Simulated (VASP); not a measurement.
These are LDA (Ceperley-Alder, Perdew-Zunger), VASP's LDA PAW potentials (set 64) (plane waves; VASP) values and carry that method's errors.

VASP ran on this input.

KPOINTS:
```
K-points
0
Gamma
7 7 4
0 0 0
```

POSCAR:
```
Y(AlSi)2
1
    4.1950000000     0.0000000000     0.0000000000
   -2.0975000000     3.6329770000     0.0000000000
    0.0000000000     0.0000000000     6.5810000000
Si Al Y
2 2 1
Direct
  0.3363800000   0.6776310000   0.2579020000
  0.6513670000   0.3288020000   0.7290850000
  0.3353120000   0.6654450000   0.6500540000
  0.6561810000   0.3219470000   0.3571980000
  0.0207600000   0.0061750000   0.0057610000
```

### INCAR
```
SYSTEM = Y(AlSi)2
PREC = Accurate; ENCUT = 300; LREAL = .False.
LASPH = .True.
EDIFF = 1E-6; NELM = 100; ALGO = Normal
LMAXMIX = 4
ISMEAR = 0; SIGMA = 0.1
ISIF = 2
LWAVE = .False.; LCHARG = .False.
```

POTCAR, in this order: Si Al Y_sv (LDA.64 set). Program: vasp_std.

Output of the run:

### OUTCAR
```
 ion  position               nearest neighbor table
   1  0.336  0.678  0.258-   4 2.43   4 2.54   4 2.56   3 2.58   5 2.87   5 2.95   5 2.99
   2  0.651  0.329  0.729-   3 2.43   4 2.45   3 2.47   3 2.54   5 2.93   5 3.06   5 3.11
   3  0.335  0.665  0.650-   2 2.43   2 2.47   2 2.54   1 2.58   4 3.07   4 3.09   4 3.13   5 3.34
                             5 3.35   5 3.42
   4  0.656  0.322  0.357-   1 2.43   2 2.45   1 2.54   1 2.56   3 3.07   3 3.09   3 3.13   5 3.27
                             5 3.39   5 3.40
   5  0.021  0.006  0.006-   1 2.87   2 2.93   1 2.95   1 2.99   2 3.06   2 3.11   4 3.27   3 3.34
                             3 3.35   4 3.39   4 3.40   3 3.42
  LATTYP: Found a hexagonal cell.
 ALAT       =     4.1950000000
 C/A-ratio  =     1.5687723480
 Subroutine PRICEL returns:
 Original cell was already a primitive cell.
 Subroutine GETGRP returns: Found  1 space group operations
The static configuration has the point symmetry C_1 .
The dynamic configuration has the point symmetry C_1 .
 Subroutine INISYM returns: Found  1 space group operations
 Subroutine IBZKPT returns following result:
 Found     99 irreducible k-points:

 Following reciprocal coordinates:
            Coordinates               Weight
  0.000000  0.000000  0.000000      1.000000
  0.142857  0.000000  0.000000      2.000000
...
```

File OSZICAR:
```
       N       E                     dE             d eps       ncg     rms          rms(c)
DAV:   1     0.455226623212E+02    0.45523E+02   -0.79771E+03  3176   0.877E+02
DAV:   2    -0.277246466570E+02   -0.73247E+02   -0.72548E+02  4184   0.181E+02
DAV:   3    -0.305037346919E+02   -0.27791E+01   -0.27504E+01  5592   0.301E+01
DAV:   4    -0.305407059835E+02   -0.36971E-01   -0.36944E-01  4488   0.374E+00
DAV:   5    -0.305416282412E+02   -0.92226E-03   -0.92225E-03  5152   0.466E-01    0.241E+01
DAV:   6    -0.292753497721E+02    0.12663E+01   -0.39607E+00  3808   0.848E+00    0.185E+01
DAV:   7    -0.291723736348E+02    0.10298E+00   -0.17694E+00  4760   0.600E+00    0.495E+00
DAV:   8    -0.291434652052E+02    0.28908E-01   -0.23040E-01  4008   0.257E+00    0.774E-01
DAV:   9    -0.291421799910E+02    0.12852E-02   -0.16955E-02  4152   0.713E-01    0.251E-01
DAV:  10    -0.291421107090E+02    0.69282E-04   -0.16065E-03  4440   0.217E-01    0.118E-01
DAV:  11    -0.291420708197E+02    0.39889E-04   -0.34443E-04  4496   0.942E-02    0.508E-02
DAV:  12    -0.291420690627E+02    0.17570E-05   -0.23634E-05  4096   0.237E-02    0.109E-02
DAV:  13    -0.291420693056E+02   -0.24293E-06   -0.34827E-06  4472   0.952E-03
   1 F= -.29142069E+02 E0= -.29134646E+02  d E =-.148456E-01
```

OUTCAR:
```
------------------------ aborting loop because EDIFF is reached ----------------------------------------
  FORCE on cell =-STRESS in cart. coord.  units (eV):
  Direction    XX          YY          ZZ          XY          YZ          ZX
  --------------------------------------------------------------------------------------
  Total       -2.3413928     -1.2496506     -1.6858199     -0.6159070      0.2056036      0.2579764
  in kB      -37.4023042    -19.9623963    -26.9299319     -9.8387338      3.2843906      4.1210133
  external PRESSURE =     -28.0982108 kB  Pullay stress =       0.0000000 kB
  volume of cell :      100.30
      direct lattice vectors                 reciprocal lattice vectors
     4.195000000  0.000000000  0.000000000     0.238379023  0.137628177  0.000000000
    -2.097500000  3.632977000  0.000000000     0.000000000  0.275256353  0.000000000
     0.000000000  0.000000000  6.581000000     0.000000000  0.000000000  0.151952591
  FREE ENERGIE OF THE ION-ELECTRON SYSTEM (eV)
  ---------------------------------------------------
  free  energy   TOTEN  =       -29.1420693056 eV

  energy  without entropy=      -29.1272236786  energy(sigma->0) =      -29.13464649
```
(Selected blocks of OUTCAR.)

File OUTCAR:
```
 val. band max:        6.2368334962   @ k =   0.4286   0.4286   0.2500

 cond. band min:       6.2392962056   @ k =  -0.2857   0.4286   0.5000


 Fermi energy:         6.2370344716

 k-point     1 :       0.0000    0.0000    0.0000
  band No.  band energies     occupation
      1     -36.4463      2.00000
      2     -16.6348      2.00000
      3     -16.5645      2.00000
      4     -16.5531      2.00000
      5      -4.8362      2.00000
      6      -2.2723      2.00000
      7       0.5730      2.00000
      8       3.7057      2.00000
      9       3.9153      2.00000
     10       5.5136      2.00000
     11       5.7176      2.00000
     12       5.9159      1.99999
     13       6.6136      0.00000
     14       6.7452      0.00000
     15       6.9313      0.00000
     16       7.1109      0.00000

 k-point     2 :       0.1429    0.0000    0.0000
  band No.  band energies     occupation
      1     -36.4451      2.00000
      2     -16.6301      2.00000
      3     -16.5870      2.00000
      4     -16.5589      2.00000
      5      -4.6266      2.00000
      6      -2.1699      2.00000
      7       0.8149      2.00000
      8       2.6546      2.00000
      9       3.5865      2.00000
     10       4.4611      2.00000
     11       5.0895      2.00000
     12       5.5798      2.00000
     13       6.2138      1.25804
     14       7.2416      0.00000
     15       7.4027      0.00000
     16       7.4730      0.00000

 k-point     3 :       0.0000    0.1429    0.0000
  band No.  band energies     occupation
      1     -36.4451      2.00000
      2     -16.6302      2.00000
      3     -16.5774      2.00000
      4     -16.5682      2.00000
      5      -4.6237      2.00000
      6      -2.1635      2.00000
      7       0.8139      2.00000
      8       2.5097      2.00000
      9       3.7488      2.00000
     10       4.3429      2.00000
     11       5.1764      2.00000
     12       5.5777      2.00000
     13       6.2771      0.57113
...
```

At this cut-off the stress carries a Pulay error, which pulls relaxed volumes low.

The structure comes from a measured Al2YSi2 entry (P-3m1) of the Crystallography Open Database, whose conditions weren't checked. The cell was not relaxed at this level, atoms are displaced from their ideal sites. The electron count is odd and the run is not spin-polarised, which forces a metal.
